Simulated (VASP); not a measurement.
# KPrO2 (R-3m) in VASP: single point with PBE

Aim: the single point of KPrO2 with PBE.

Program: VASP 6.6.1. These are calculated values, not measurements. Logs are shortened: lines on timing, memory, paths and dates and some standing lists are left out, and cuts for length are marked.

## 1. The crystal as given

Symmetry: R-3m, No. 166, trigonal system. The conventional cell has a = 3.567 Å, b = 3.567 Å, c = 19.423 Å, α = 90.00°, β = 90.00°, γ = 120.00°. K (site symmetry -3m) is surrounded by 6 O at 2.83 Å. Around Pr (site symmetry -3m) lie 6 O at 2.43 Å. O (site symmetry 3m) has 3 Pr at 2.43 Å as nearest neighbours.

The cell comes from a database or a generator and needn't be the stable form of this composition.

## 2. Single point, PBE, collinear spin, typed start

File INCAR:

```
SYSTEM = KPrO2
PREC     = Accurate       ! precision mode
ENCUT    = 520            ! plane-wave cutoff, eV
EDIFF    = 1E-6           ! SCF threshold, eV
ISMEAR   = 0              ! smearing method
SIGMA    = 0.05           ! smearing width, eV
LREAL    = .FALSE.        ! projectors in reciprocal space
LASPH    = .TRUE.         ! aspherical terms in the spheres
NELM     = 150            ! most SCF steps
ALGO     = Normal         ! electronic algorithm
ISIF     = 2              ! what is computed and relaxed
LWAVE    = .FALSE.        ! write WAVECAR
LCHARG   = .FALSE.        ! write CHGCAR
ISPIN    = 2              ! spin polarisation
MAGMOM   = 0 2 0 0        ! initial moments
LORBIT   = 11             ! projections on sites
LMAXMIX  = 6              ! l up to which the mixer works
GGA      = PE             ! functional
NBANDS   = 29             ! bands
```

File KPOINTS:

```
Automatic mesh
0
G
  8 8 8
  0 0 0
```

File POSCAR:

```
KPrO2
1.0
    1.7834034491      1.0296484614      6.4744350632
   -1.7834034491      1.0296484614      6.4744350632
    0.0000000000     -2.0592969228      6.4744350632
K Pr O
1 1 2
Direct
    0.5000000000      0.5000000000      0.5000000000
    0.0000000000      0.0000000000      0.0000000000
    0.2667000000      0.2667000000      0.2667000000
    0.7333000000      0.7333000000      0.7333000000
```

Potentials or basis: VASP PAW PBE potentials, release 64 (K_sv, Pr, O).

On the command line:

```bash
$ cat potpaw_PBE.64/K_sv/POTCAR potpaw_PBE.64/Pr/POTCAR potpaw_PBE.64/O/POTCAR > POTCAR
$ mpirun -np 1 vasp_std > vasp.out
```

OUTCAR:

```text
SYSTEM = KPrO2
   PREC = Accurate
   ENCUT = 520
   EDIFF = 1E-6
   ISMEAR = 0
   LREAL = .FALSE.
   LASPH = .TRUE.
   NELM = 150
   ISIF = 2
   ISPIN = 2
   LORBIT = 11
   GGA = PE

 ion  position               nearest neighbor table
   1  0.500  0.500  0.500-   3 2.83   4 2.83   3 2.83   3 2.83   4 2.83   4 2.83
   2  0.000  0.000  0.000-   4 2.43   3 2.43   4 2.43   4 2.43   3 2.43   3 2.43
   3  0.267  0.267  0.267-   2 2.43   2 2.43   2 2.43   1 2.83   1 2.83   1 2.83
   4  0.733  0.733  0.733-   2 2.43   2 2.43   2 2.43   1 2.83   1 2.83   1 2.83

  LATTYP: Found a trigonal (rhomboedric) cell.
 ALAT       =     6.7940424788
 COS(alpha) =     0.8621925539

  Lattice vectors:

 A1 = (   1.7834034491,   1.0296484614,   6.4744350632)
 A2 = (  -1.7834034491,   1.0296484614,   6.4744350632)
 A3 = (   0.0000000000,  -2.0592969228,   6.4744350632)

Analysis of symmetry for initial positions (statically):
=====================================================================
 Subroutine PRICEL returns:
 Original cell was already a primitive cell.

 Routine SETGRP: Setting up the symmetry group for a
 trigonal (rhombohedral) supercell.

 Subroutine GETGRP returns: Found 12 space group operations
 (whereof 12 operations were pure point group operations)
 out of a pool of 12 trial point group operations.

The static configuration has the point symmetry D_3d.

Analysis of symmetry for dynamics (positions and initial velocities):
=====================================================================
 Subroutine PRICEL returns:
 Original cell was already a primitive cell.

 Routine SETGRP: Setting up the symmetry group for a
 trigonal (rhombohedral) supercell.

 Subroutine GETGRP returns: Found 12 space group operations
 (whereof 12 operations were pure point group operations)
 out of a pool of 12 trial point group operations.

The dynamic configuration has the point symmetry D_3d.

Analysis of structural, dynamic, and magnetic symmetry:
=====================================================================
 Subroutine PRICEL returns:
 Original cell was already a primitive cell.

 Routine SETGRP: Setting up the symmetry group for a
 trigonal (rhombohedral) supercell.

 Subroutine GETGRP returns: Found 12 space group operations
 (whereof 12 operations were pure point group operations)
 out of a pool of 12 trial point group operations.

The overall configuration has the point symmetry D_3d.

 Subroutine INISYM returns: Found 12 space group operations
 (whereof 12 operations are pure point group operations),
 and found     1 'primitive' translations

----------------------------------------------------------------------------------------

                                     Primitive cell

  volume of cell :      71.3332

  direct lattice vectors                    reciprocal lattice vectors
     1.783403449  1.029648461  6.474435063     0.280362809  0.161867543  0.051484543
    -1.783403449  1.029648461  6.474435063    -0.280362809  0.161867543  0.051484543
     0.000000000 -2.059296923  6.474435063     0.000000000 -0.323735086  0.051484543

  length of vectors
     6.794042479  6.794042479  6.794042479     0.327803393  0.327803393  0.327803393

  position of ions in fractional coordinates (direct lattice)
     0.500000000  0.500000000  0.500000000
     0.000000000  0.000000000  0.000000000
     0.266700000  0.266700000  0.266700000
     0.733300000  0.733300000  0.733300000

  ion indices of the primitive-cell ions
   primitive index   ion index
                 1           1
                 2           2
                 3           3
                 4           4

----------------------------------------------------------------------------------------

 KPOINTS: Automatic mesh

Automatic generation of k-mesh.
 Grid dimensions read from file:
 generate k-points for:    8    8    8

 Generating k-lattice:

  Cartesian coordinates                     Fractional coordinates (reciprocal lattice)
     0.035045351  0.020233443  0.006435568     0.125000000 -0.000000000  0.000000000
    -0.035045351  0.020233443  0.006435568    -0.000000000  0.125000000  0.000000000
     0.000000000 -0.040466886  0.006435568     0.000000000  0.000000000  0.125000000

  Length of vectors
     0.040975424  0.040975424  0.040975424

  Shift w.r.t. Gamma in fractional coordinates (k-lattice)
     0.000000000  0.000000000  0.000000000

 Subroutine IBZKPT returns following result:
 ===========================================

 Found     65 irreducible k-points:

 Following reciprocal coordinates:
            Coordinates               Weight
  0.000000  0.000000  0.000000      1.000000
  0.125000 -0.000000  0.000000      6.000000
  0.250000 -0.000000  0.000000      6.000000
  0.375000 -0.000000  0.000000      6.000000
  0.500000 -0.000000  0.000000      3.000000
  0.125000  0.125000  0.000000      6.000000
[... 16 lines left out ...]
  0.250000  0.125000  0.125000      6.000000
  0.375000  0.125000  0.125000      6.000000
 [... further k-points ...]
   k-points           NKPTS =     65   k-points in BZ     NKDIM =     65   number of bands    NBANDS=     29
   number of dos      NEDOS =    301   number of ions     NIONS =      4
   total plane-waves  NPLWV = 157464
   dimension x,y,z NGX =    54 NGY =   54 NGZ =   54
   dimension x,y,z NGXF=   108 NGYF=  108 NGZF=  108
   ions per type =               1   1   2
   NGX,Y,Z   is equivalent  to a cutoff of  13.21, 13.21, 13.21 a.u.
   NGXF,Y,Z  is equivalent  to a cutoff of  26.43, 26.43, 26.43 a.u.
 SYSTEM =  KPrO2
   PREC   = accura    normal or accurate (medium, high low for compatibility)
   ISTART =      0    job   : 0-new  1-cont  2-samecut
   ICHARG =      2    charge: 1-file 2-atom 10-const
   ISPIN  =      2    spin polarized calculation?
   LNONCOLLINEAR =      F non collinear calculations
   LSORBIT =      F    spin-orbit coupling
   LASPH  =      T    aspherical Exc in radial PAW
   ENCUT  =  520.0 eV  38.22 Ry    6.18 a.u.  12.63 12.63 12.63*2*pi/ulx,y,z
   NELM   =    150;   NELMIN=  2; NELMDL= -5     # of ELM steps
   EDIFF  = 0.1E-05   stopping-criterion for ELM
   LREAL  =      F    real-space projection
   EDIFFG = 0.1E-04   stopping-criterion for IOM
   NSW    =      0    number of steps for IOM
   IBRION =     -1    ionic relax: 0-MD 1-quasi-New 2-CG
   NFREE  =      0    steps in history (QN), initial steepest desc. (CG)
   ISIF   =      2    stress and relaxation
   ISYM   =      2    0-nonsym 1-usesym 2-fastsym
   POTIM  = 0.5000    time-step for ionic-motion
   TEBEG  =    0.0;   TEEND  =   0.0 temperature during run
   PSTRESS=    0.0 pullay stress
   NELECT =      34.0000    total number of electrons
   NUPDOWN=      -1.0000    fix difference up-down
   EMIN   =  10.00;   EMAX   =-10.00  energy-range for DOS
   EFERMI =   0.00;   METHOD = LEGACY
   ISMEAR =     0;   SIGMA  =   0.05  broadening in eV -4-tet -1-fermi 0-gaus
   EFERMI_NEDOS =   21; number of points for ismear=-14 and -15
   IALGO  =     38    algorithm
   IMIX   =      4    mixing-type and parameters
     AMIX     =   0.40;   BMIX     =  1.00
     AMIX_MAG =   1.60;   BMIX_MAG =  1.00
  volume/ion in A,a.u.               =      17.83       120.35
  Fermi-wavevector in a.u.,A,eV,Ry     =   1.278804  2.416589 22.250138  1.635339
  Thomas-Fermi vector in A             =   2.411326
   LORBIT       =     11    0 simple, 1 ext, 2 COOP (PROOUT), +10 PAW based schemes
   GGA     = PE    functional components
   LHFCALC =     F    Hartree Fock is set to
   AEXX    =    0.0000 exact exchange contribution
   IVDW    =     0    specifies the selected vdW correction
   LEPSILON=     F    determine dielectric tensor
   LRPA    =     F    only Hartree local field effects (RPA)
 spin polarized calculation
 Gauss-broadening in eV      SIGMA  =   0.05
  energy-cutoff  :      520.00
  volume of cell :       71.33
 maximum number of plane-waves:      1975
 NGX is ok and might be reduce to    54
   NGX = 25   NGY = 25   NGZ = 25

 number of electron      34.0000000 magnetization       2.0000703

 Free energy of the ion-electron system (eV)
  ---------------------------------------------------
  ext. energy  EPLUGINS =         0.00000000
  ---------------------------------------------------
  free energy    TOTEN  =       -27.01075515 eV

  energy without entropy =      -27.00505561  energy(sigma->0) =      -27.00790538

 E-fermi :   4.8952     XC(G=0):  -9.8009

 val. band max:        4.8838083864   @ k =   0.5000   0.1250   0.0000
 cond. band min:       4.9393953820   @ k =   0.5000  -0.0000   0.0000
 fundamental gap:      0.0555869956
 Fermi energy:         4.8952136803

 spin component 1

 k-point     1 :       0.0000    0.0000    0.0000
  band No.  band energies     occupation
      1     -31.0655      1.00000
      2     -26.3172      1.00000
      3     -14.9332      1.00000
      4     -13.0641      1.00000
      5     -12.4816      1.00000
      6     -12.4816      1.00000
[... 757 lines left out ...]
     28       9.4437      0.00000
     29      10.3435      0.00000

 [... further k-points ...]

 spin component 2

 k-point     1 :       0.0000    0.0000    0.0000
  band No.  band energies     occupation
      1     -30.1628      1.00000
      2     -26.3161      1.00000
      3     -14.7033      1.00000
      4     -13.1117      1.00000
      5     -11.8090      1.00000
      6     -11.8090      1.00000
[... 757 lines left out ...]
     28       9.8391      0.00000
     29      10.4537      0.00000

 [... further k-points ...]

------------------------ aborting loop because EDIFF is reached ----------------------------------------

  FORCE on cell =-STRESS in cart. coord.  units (eV):
  Direction    XX          YY          ZZ          XY          YZ          ZX
  --------------------------------------------------------------------------------------
  -------------------------------------------------------------------------------------
  Total        0.5775065      0.5775065     -1.9794170      0.0000000     -0.0000000      0.0000000
  in kB       12.9710693     12.9710693    -44.4586407      0.0000000     -0.0000000      0.0000000
  external PRESSURE =      -6.1721674 kB  Pullay stress =       0.0000000 kB

 VOLUME and BASIS-vectors are now :
 -----------------------------------------------------------------------------
  energy-cutoff  :      520.00
  volume of cell :       71.33
      direct lattice vectors                 reciprocal lattice vectors
     1.783403449  1.029648461  6.474435063     0.280362809  0.161867543  0.051484543
    -1.783403449  1.029648461  6.474435063    -0.280362809  0.161867543  0.051484543
     0.000000000 -2.059296923  6.474435063     0.000000000 -0.323735086  0.051484543

 POSITION                                       TOTAL-FORCE (eV/Angst)
 -----------------------------------------------------------------------------------
      0.00000      0.00000      9.71165         0.000000     -0.000000     -0.000000
      0.00000      0.00000      0.00000        -0.000000     -0.000000     -0.000000
      0.00000      0.00000      5.18020        -0.000000     -0.000000      0.683234
      0.00000      0.00000     14.24311        -0.000000      0.000000     -0.683234
 -----------------------------------------------------------------------------------
    total drift:                                0.000000     -0.000000      0.000000

  FREE ENERGIE OF THE ION-ELECTRON SYSTEM (eV)
  ---------------------------------------------------
  free  energy   TOTEN  =       -27.0107551487 eV

  energy  without entropy=      -27.0050556090  energy(sigma->0) =      -27.00790538

 total charge

# of ion       s       p       d       f       tot
--------------------------------------------------
    1        1.962   5.590   0.041   0.000   7.594
    2        1.961   5.411   0.464   2.135   9.971
    3        1.562   3.401   0.000   0.000   4.964
    4        1.562   3.401   0.000   0.000   4.964
--------------------------------------------------
tot          7.048  17.804   0.505   2.135  27.492

 magnetization (x)

# of ion       s       p       d       f       tot
--------------------------------------------------
    1        0.000   0.000   0.001   0.000   0.001
    2       -0.017  -0.040   0.031   1.919   1.893
    3       -0.001  -0.044   0.000   0.000  -0.046
    4       -0.001  -0.044   0.000   0.000  -0.046
--------------------------------------------------
tot         -0.020  -0.128   0.031   1.919   1.803
```

Run time: 33 min. Hardware: 1 thread of Intel Xeon 6975P-C (Granite Rapids), shared host; peak memory 0.66 GiB.

What came out:

```yaml
Free_energy: -27.0108 eV
Pressure: -0.6 GPa
Largest_force: 0.683 eV/Å
Band_gap_on_the_k_mesh: none (metal or under the smearing width)
Net_moment: 2.00 μB per cell
Site_moments: K +0.00; Pr +1.89; O -0.05 μB
Valence_electrons_inside_the_program's_atomic_spheres: K 7.59; Pr 9.97; O 4.96
```

Forces in eV/Å, atoms in the order of the input:
```
K    0.000  0.000  0.000
Pr   0.000  0.000  0.000
O    0.000  0.000  0.683
O    0.000  0.000 -0.683
```

Levels at points of the mesh, in eV from the Fermi level:
Spin up:
```
           k point  band 16  band 17  band 18  band 19  band 20  band 21
(0.00, 0.00, 0.00)    -3.18    -0.51     0.37     0.37     0.72     0.77
(0.50, 0.00, 0.00)    -3.07    -0.31    -0.11     0.04     0.39     0.57
(0.50, 0.50, 0.00)    -2.97    -0.30    -0.10     0.05     0.43     0.59
(0.50, 0.50, 0.50)    -3.25    -0.55     0.35     0.35     0.72     0.75
```
Spin down:
```tsv
k point	band 13	band 14	band 15	band 16	band 17	band 18	band 19	band 20
(0.00, 0.00, 0.00)	-4.34	-3.42	-3.09	-3.09	1.47	1.47	1.52	1.61
(0.50, 0.00, 0.00)	-3.94	-3.50	-3.17	-3.03	1.24	1.33	1.49	1.51
(0.50, 0.50, 0.00)	-4.13	-3.19	-2.98	-2.92	1.16	1.25	1.37	1.49
(0.50, 0.50, 0.50)	-4.29	-4.00	-3.17	-3.17	1.46	1.46	1.53	1.61
```

Caveat: the magnetic or orbital state may not be the lowest; spin-orbit coupling is left out, which moves the levels of the heavy elements; without U or exact exchange the f levels are misplaced, which can shift volumes. The state reached can hang on the start; a lower one may exist.
